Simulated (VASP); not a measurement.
Level of theory: PBE GGA, VASP's PBE PAW potentials (set 64) (plane waves; VASP 6.6.1).

The input files of a VASP run:

File KPOINTS:
```
K-points
0
G
14 14 14
```

**INCAR**
```
! general
SYSTEM  = ZrN
PREC    = Accurate
ENCUT   = 620
LREAL   = .FALSE.
LASPH   = .TRUE.

! electronic loop
EDIFF   = 1E-6
NELM    = 100
ALGO    = Normal
LMAXMIX = 4   ! l cut-off of mixed one-centre charges

! smearing
ISMEAR  = 1
SIGMA   = 0.1   ! width (eV)

! functional
GGA     = PE   ! PBE

! ions
IBRION  = 2   ! conjugate gradients
NSW     = 40   ! most ionic steps
ISIF    = 3   ! ions, shape and volume
EDIFFG  = -0.02
PSTRESS = 100   ! kbar

! output
LWAVE   = .FALSE.
LCHARG  = .FALSE.
```

File POSCAR:
```
ZrN
1
    0.0000000000     2.2698054014     2.2698054014
    2.2698054014     0.0000000000     2.2698054014
    2.2698054014     2.2698054014    -0.0000000000
Zr N
1 1
Direct
  0.0000000000   0.0000000000   0.0000000000
  0.5000000000   0.5000000000   0.5000000000
```

POTCAR, in this order: Zr_sv N (PBE.64 set). Program: vasp_std.

Output

**OSZICAR**
```
       N       E                     dE             d eps       ncg     rms          rms(c)
DAV:   1     0.147626941287E+03    0.14763E+03   -0.10536E+04  2496   0.162E+03
DAV:   2    -0.152248695612E+02   -0.16285E+03   -0.15489E+03  2864   0.406E+02
DAV:   3    -0.234635915452E+02   -0.82387E+01   -0.80608E+01  3456   0.891E+01
DAV:   4    -0.237944907986E+02   -0.33090E+00   -0.32440E+00  3412   0.163E+01
DAV:   5    -0.238000161558E+02   -0.55254E-02   -0.55244E-02  3364   0.194E+00    0.236E+01
DAV:   6    -0.204072679198E+02    0.33927E+01   -0.17225E+01  3104   0.354E+01    0.974E+00
DAV:   7    -0.203606168612E+02    0.46651E-01   -0.11537E+00  3388   0.899E+00    0.687E+00
DAV:   8    -0.203490147003E+02    0.11602E-01   -0.19843E-01  2936   0.436E+00    0.120E+00
DAV:   9    -0.203415299113E+02    0.74848E-02   -0.53456E-02  3212   0.160E+00    0.468E-01
DAV:  10    -0.203414389936E+02    0.90918E-04   -0.32966E-03  2896   0.695E-01    0.186E-01
DAV:  11    -0.203414357050E+02    0.32886E-05   -0.24435E-04  3052   0.174E-01    0.298E-02
DAV:  12    -0.203414320531E+02    0.36519E-05   -0.59774E-06  3188   0.284E-02    0.512E-03
DAV:  13    -0.203414320909E+02   -0.37851E-07   -0.16104E-07  1680   0.506E-03
   1 F= -.18881659E+02 E0= -.18881332E+02  d E =-.188817E+02
```

### OUTCAR
```
------------------------ aborting loop because EDIFF is reached ----------------------------------------
  FORCE on cell =-STRESS in cart. coord.  units (eV):
  Direction    XX          YY          ZZ          XY          YZ          ZX
  --------------------------------------------------------------------------------------
  Total        1.4525954      1.4525954      1.4525954      0.0000000     -0.0000000      0.0000000
  in kB       99.5083158     99.5083158     99.5083158      0.0000000     -0.0000000      0.0000000
  external PRESSURE =      -0.4916842 kB  Pullay stress =     100.0000000 kB
  volume of cell :       23.39
      direct lattice vectors                 reciprocal lattice vectors
     0.000000000  2.269805401  2.269805401    -0.220283201  0.220283201  0.220283201
     2.269805401  0.000000000  2.269805401     0.220283201 -0.220283201  0.220283201
     2.269805401  2.269805401  0.000000000     0.220283201  0.220283201 -0.220283201
  FREE ENERGIE OF THE ION-ELECTRON SYSTEM (eV)
  ---------------------------------------------------
  free  energy   TOTEN  =       -20.3414320909 eV

  energy  without entropy=      -20.3404500074  energy(sigma->0) =      -20.34110473
  enthalpy is  TOTEN    =       -18.8816592184 eV   P V=        1.4597728725

 reached required accuracy - stopping structural energy minimisation
```
(Selected blocks of OUTCAR.)

File OUTCAR:
```
 val. band max:       12.3747147479   @ k =   0.5000   0.2143   0.0000

 cond. band min:      12.3852075115   @ k =   0.3571   0.1429   0.0714


 Fermi energy:        12.3796032880

 k-point     1 :       0.0000    0.0000    0.0000
  band No.  band energies     occupation
      1     -37.1567      2.00000
      2     -14.7457      2.00000
      3     -14.7457      2.00000
      4     -14.7457      2.00000
      5      -4.0406      2.00000
      6       9.6621      2.00000
      7       9.6621      2.00000
      8       9.6621      2.00000
      9      11.9449      2.00000
     10      11.9449      2.00000
     11      11.9449      2.00000
     12      14.0085     -0.00000

 k-point     2 :       0.0714    0.0000    0.0000
  band No.  band energies     occupation
      1     -37.1488      2.00000
      2     -14.8179      2.00000
      3     -14.7508      2.00000
      4     -14.7508      2.00000
      5      -3.9288      2.00000
      6       9.2144      2.00000
      7       9.3500      2.00000
      8       9.3500      2.00000
      9      12.1057      2.00074
     10      12.1073      2.00081
     11      12.1073      2.00081
     12      14.4044      0.00000

 k-point     3 :       0.1429    0.0000    0.0000
  band No.  band energies     occupation
      1     -37.1267      2.00000
      2     -15.0147      2.00000
      3     -14.7652      2.00000
      4     -14.7652      2.00000
      5      -3.6169      2.00000
      6       8.2466      2.00000
      7       8.6842      2.00000
      8       8.6842      2.00000
      9      12.3987      0.68290
     10      12.5191     -0.06389
     11      12.5191     -0.06389
     12      15.3785      0.00000

 k-point     4 :       0.2143    0.0000    0.0000
  band No.  band energies     occupation
      1     -37.0946      2.00000
      2     -15.2855      2.00000
      3     -14.7858      2.00000
      4     -14.7858      2.00000
      5      -3.1664      2.00000
      6       7.1633      2.00000
...
```

The compound is ZrN in the rock salt structure. It was relaxed first under an external pressure of 10 GPa. The electron count is odd and the run is not spin-polarised, which forces a metal.
